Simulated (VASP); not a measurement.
OSZICAR of a VASP run on Be$_{5}$Au (sg216):

**OSZICAR**
```
       N       E                     dE             d eps       ncg     rms          rms(c)
DAV:   1     0.530965853294E+02    0.53097E+02   -0.78276E+03  1380   0.104E+03
DAV:   2    -0.248178301199E+02   -0.77914E+02   -0.75755E+02  1556   0.210E+02
DAV:   3    -0.276407898090E+02   -0.28230E+01   -0.27734E+01  1866   0.446E+01
DAV:   4    -0.276634795394E+02   -0.22690E-01   -0.22663E-01  1522   0.423E+00
DAV:   5    -0.276638397135E+02   -0.36017E-03   -0.35889E-03  1850   0.486E-01    0.152E+01
DAV:   6    -0.233037962988E+02    0.43600E+01   -0.46968E+01  1370   0.654E+01    0.142E+01
DAV:   7    -0.226547449093E+02    0.64905E+00   -0.41845E+00  1442   0.231E+01    0.356E+00
DAV:   8    -0.226069388870E+02    0.47806E-01   -0.38168E-01  1652   0.576E+00    0.842E-01
DAV:   9    -0.225933473382E+02    0.13592E-01   -0.25109E-02  1688   0.192E+00    0.323E-01
DAV:  10    -0.225922991787E+02    0.10482E-02   -0.20847E-03  1586   0.402E-01    0.462E-02
DAV:  11    -0.225922541233E+02    0.45055E-04   -0.11983E-04  1754   0.762E-02    0.185E-02
DAV:  12    -0.225922572709E+02   -0.31476E-05   -0.54900E-06  1658   0.170E-02    0.831E-03
DAV:  13    -0.225922521481E+02    0.51228E-05   -0.43932E-06  1610   0.229E-02    0.758E-04
DAV:  14    -0.225922527579E+02   -0.60979E-06   -0.23995E-07  1216   0.503E-03    0.453E-04
DAV:  15    -0.225922528987E+02   -0.14086E-06   -0.24619E-08   976   0.162E-03    0.160E-04
DAV:  16    -0.225922529720E+02   -0.73310E-07   -0.40320E-09   862   0.630E-04
   1 F= -.22592253E+02 E0= -.22592253E+02  d E =0.000000E+00
```

### Question
Which electronic solver shows in the log?

### Answer
It is blocked Davidson (ALGO = Normal, or the opening steps of other solvers). The INCAR had ALGO = Normal.

### Question
Can the final energy be trusted as converged?

### Answer
The run converged. It stopped with EDIFF = 1E-7, NELM = 100 (PBE GGA, plane waves, VASP's PBE PAW potentials (set 64)).

The compound is Be5Au in the sg216 structure. It was relaxed first. The electron count is odd and the run is not spin-polarised, which forces a metal.
